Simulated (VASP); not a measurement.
All values below come from LDA (Ceperley-Alder, Perdew-Zunger), VASP's LDA PAW potentials (set 64) (plane waves; VASP).

VASP ran on this input.

File POSCAR:
```
TiN
1
    0.0000000000     2.1200000000     2.1200000000
    2.1200000000     0.0000000000     2.1200000000
    2.1200000000     2.1200000000     0.0000000000
Ti N
1 1
Direct
  0.0000000000   0.0000000000   0.0000000000
  0.5000000000   0.5000000000   0.5000000000
```

**INCAR**
```
# general
SYSTEM  = TiN
PREC    = Accurate
ENCUT   = 520
LREAL   = .False.
LASPH   = .True.

# electronic loop
EDIFF   = 1E-6
NELM    = 100
ALGO    = Normal
LMAXMIX = 4

# smearing
ISMEAR  = 1
SIGMA   = 0.1

# ions
IBRION  = 2
NSW     = 60
ISIF    = 3
EDIFFG  = -0.01

# output
LWAVE   = .False.
LCHARG  = .False.
```

### KPOINTS
```
Automatic mesh
0
Gamma
13 13 13
0 0 0
```

POTCAR, in this order: Ti_sv N (LDA.64 set). Program: vasp_std.

The run wrote:

### OSZICAR
```
       N       E                     dE             d eps       ncg     rms          rms(c)
DAV:   1     0.139913852105E+03    0.13991E+03   -0.90699E+03  2016   0.169E+03
DAV:   2    -0.140245046797E+02   -0.15394E+03   -0.14781E+03  2152   0.415E+02
DAV:   3    -0.261160564596E+02   -0.12092E+02   -0.11769E+02  2448   0.112E+02
DAV:   4    -0.267292979525E+02   -0.61324E+00   -0.61136E+00  2784   0.236E+01
DAV:   5    -0.267462519735E+02   -0.16954E-01   -0.16952E-01  2636   0.346E+00    0.181E+01
DAV:   6    -0.220640774137E+02    0.46822E+01   -0.32250E+01  2448   0.712E+01    0.685E+00
DAV:   7    -0.216901944088E+02    0.37388E+00   -0.36643E+00  2460   0.241E+01    0.480E+00
DAV:   8    -0.217611026966E+02   -0.70908E-01   -0.12380E+00  2220   0.156E+01    0.396E+00
DAV:   9    -0.216433238794E+02    0.11778E+00   -0.32518E-01  2200   0.846E+00    0.100E+00
DAV:  10    -0.216407666575E+02    0.25572E-02   -0.80796E-02  2208   0.415E+00    0.636E-01
DAV:  11    -0.216386509760E+02    0.21157E-02   -0.96065E-03  2200   0.139E+00    0.136E-01
DAV:  12    -0.216385659883E+02    0.84988E-04   -0.11373E-03  3028   0.505E-01    0.443E-02
DAV:  13    -0.216385497318E+02    0.16256E-04   -0.13721E-04  2608   0.169E-01    0.119E-02
DAV:  14    -0.216385494925E+02    0.23933E-06   -0.62879E-06  2320   0.265E-02
   1 F= -.21638549E+02 E0= -.21638313E+02  d E =-.216385E+02
       N       E                     dE             d eps       ncg     rms          rms(c)
DAV:   1    -0.236736807077E+02   -0.20351E+01   -0.55365E+01  2024   0.117E+02    0.143E+01
DAV:   2    -0.217510988097E+02    0.19226E+01   -0.57887E+00  2520   0.428E+01    0.388E+00
DAV:   3    -0.215243211374E+02    0.22678E+00   -0.10867E+00  2404   0.922E+00    0.101E+00
DAV:   4    -0.215345408719E+02   -0.10220E-01   -0.25559E-01  2328   0.609E+00    0.946E-01
DAV:   5    -0.215606594032E+02   -0.26119E-01   -0.41493E-02  3060   0.206E+00    0.463E-01
DAV:   6    -0.215746591421E+02   -0.14000E-01   -0.16194E-02  2320   0.109E+00    0.453E-01
DAV:   7    -0.215798415612E+02   -0.51824E-02   -0.10999E-02  3084   0.109E+00    0.866E-02
DAV:   8    -0.215803377104E+02   -0.49615E-03   -0.80080E-04  2520   0.274E-01    0.179E-02
DAV:   9    -0.215803709272E+02   -0.33217E-04   -0.22132E-04  2788   0.953E-02    0.234E-02
DAV:  10    -0.215803717054E+02   -0.77814E-06   -0.10098E-05  2136   0.326E-02    0.814E-03
DAV:  11    -0.215803714922E+02    0.21320E-06   -0.92631E-07  1112   0.107E-02
   2 F= -.21580371E+02 E0= -.21580066E+02  d E =0.581780E-01
       N       E                     dE             d eps       ncg     rms          rms(c)
DAV:   1    -0.225081789304E+02   -0.92781E+00   -0.21685E+01  2024   0.801E+01    0.932E+00
DAV:   2    -0.217419521223E+02    0.76623E+00   -0.37340E+00  2160   0.309E+01    0.249E+00
DAV:   3    -0.216427089527E+02    0.99243E-01   -0.65260E-01  2440   0.750E+00    0.881E-01
DAV:   4    -0.216501317938E+02   -0.74228E-02   -0.15859E-01  2220   0.452E+00    0.579E-01
DAV:   5    -0.216656266702E+02   -0.15495E-01   -0.25097E-02  3180   0.133E+00    0.393E-01
DAV:   6    -0.216695486651E+02   -0.39220E-02   -0.23155E-03  2292   0.374E-01    0.274E-01
DAV:   7    -0.216744896958E+02   -0.49410E-02   -0.83911E-03  3200   0.574E-01    0.811E-02
DAV:   8    -0.216746939367E+02   -0.20424E-03   -0.66013E-04  2156   0.208E-01    0.965E-03
DAV:   9    -0.216747055977E+02   -0.11661E-04   -0.63993E-05  3044   0.554E-02    0.769E-03
DAV:  10    -0.216747060008E+02   -0.40307E-06   -0.14822E-06  1704   0.122E-02
   3 F= -.21674706E+02 E0= -.21674442E+02  d E =-.361565E-01
       N       E                     dE             d eps       ncg     rms          rms(c)
DAV:   1    -0.216748475690E+02   -0.14197E-03   -0.33901E-03  2024   0.956E-01    0.111E-01
DAV:   2    -0.216747301366E+02    0.11743E-03   -0.47036E-04  2128   0.358E-01    0.295E-02
DAV:   3    -0.216747168105E+02    0.13326E-04   -0.86638E-05  2352   0.835E-02    0.103E-02
DAV:   4    -0.216747176905E+02   -0.87991E-06   -0.25268E-05  2288   0.584E-02    0.775E-03
DAV:   5    -0.216747192556E+02   -0.15652E-05   -0.24657E-06  2044   0.156E-02    0.531E-03
DAV:   6    -0.216747207546E+02   -0.14990E-05   -0.21446E-06  1688   0.103E-02    0.460E-03
DAV:   7    -0.216747212650E+02   -0.51042E-06   -0.12296E-06  1600   0.117E-02
   4 F= -.21674721E+02 E0= -.21674457E+02  d E =-.361718E-01
```

**OUTCAR**
```
------------------------ aborting loop because EDIFF is reached ----------------------------------------
  FORCE on cell =-STRESS in cart. coord.  units (eV):
  Direction    XX          YY          ZZ          XY          YZ          ZX
  --------------------------------------------------------------------------------------
  Total       -0.0030339     -0.0030339     -0.0030339      0.0000000      0.0000000     -0.0000000
  in kB       -0.2669461     -0.2669461     -0.2669461      0.0000000      0.0000000     -0.0000000
  external PRESSURE =      -0.2669461 kB  Pullay stress =       0.0000000 kB
  volume of cell :       18.21
      direct lattice vectors                 reciprocal lattice vectors
     0.000000000  2.088110732  2.088110732    -0.239450903  0.239450903  0.239450903
     2.088110732 -0.000000000  2.088110732     0.239450903 -0.239450903  0.239450903
     2.088110732  2.088110732 -0.000000000     0.239450903  0.239450903 -0.239450903
 POSITION                                       TOTAL-FORCE (eV/Angst)
 -----------------------------------------------------------------------------------
      2.08811      2.08811      4.17622         0.000000     -0.000000      0.000000
      2.08811      2.08811      2.08811        -0.000000      0.000000     -0.000000
 -----------------------------------------------------------------------------------
    total drift:                               -0.000000     -0.000000     -0.000000
  FREE ENERGIE OF THE ION-ELECTRON SYSTEM (eV)
  ---------------------------------------------------
  free  energy   TOTEN  =       -21.6747212650 eV

  energy  without entropy=      -21.6739287590  energy(sigma->0) =      -21.67445710

 reached required accuracy - stopping structural energy minimisation
```
(Selected blocks of OUTCAR.)

### CONTCAR
```
TiN
   1.00000000000000
     0.0000000000000000    2.0881107318474417    2.0881107318474417
     2.0881107318474417   -0.0000000000000000    2.0881107318474417
     2.0881107318474417    2.0881107318474417   -0.0000000000000000
  Ti              N
     1     1
Direct
     1.0000000000000000    1.0000000000000000    0.0000000000000000
     0.5000000000000000    0.5000000000000000    0.5000000000000000
```

**OUTCAR**
```
 val. band max:       11.8537181235   @ k =  -0.1538   0.1538   0.0000

 cond. band min:      11.8822228887   @ k =  -0.3077   0.4615   0.1538


 Fermi energy:        11.8693698559

 k-point     1 :       0.0000    0.0000    0.0000
  band No.  band energies     occupation
      1     -45.2540      2.00000
      2     -21.5724      2.00000
      3     -21.5724      2.00000
      4     -21.5724      2.00000
      5      -5.2929      2.00000
      6       9.7637      2.00000
      7       9.7637      2.00000
      8       9.7637      2.00000
      9      11.1370      2.00000
     10      11.1370      2.00000
     11      11.1370      2.00000
     12      12.4222     -0.00000

 k-point     2 :       0.0769    0.0000    0.0000
  band No.  band energies     occupation
      1     -45.2468      2.00000
      2     -21.6206      2.00000
      3     -21.5763      2.00000
      4     -21.5763      2.00000
      5      -5.1657      2.00000
      6       9.0927      2.00000
      7       9.2469      2.00000
      8       9.2469      2.00000
      9      11.3158      2.00000
     10      11.3158      2.00000
     11      11.4915      2.00000
     12      12.9682     -0.00000

 k-point     3 :       0.1538    0.0000    0.0000
  band No.  band energies     occupation
      1     -45.2269      2.00000
      2     -21.7521      2.00000
      3     -21.5869      2.00000
      4     -21.5869      2.00000
      5      -4.8032      2.00000
      6       7.8363      2.00000
      7       8.3502      2.00000
      8       8.3502      2.00000
      9      11.6779      2.02087
     10      11.6779      2.02087
     11      11.9745     -0.05937
     12      14.0977      0.00000

 k-point     4 :       0.2308    0.0000    0.0000
  band No.  band energies     occupation
      1     -45.1986      2.00000
      2     -21.9330      2.00000
      3     -21.6018      2.00000
      4     -21.6018      2.00000
      5      -4.2594      2.00000
      6       6.4731      2.00000
...
```

Energy and stress use the plane-wave basis of the starting cell.

The compound is TiN in the rock salt structure. This run relaxes it. Symmetry was kept, so distortions that lower it aren't found. The electron count is odd and the run is not spin-polarised, which forces a metal.
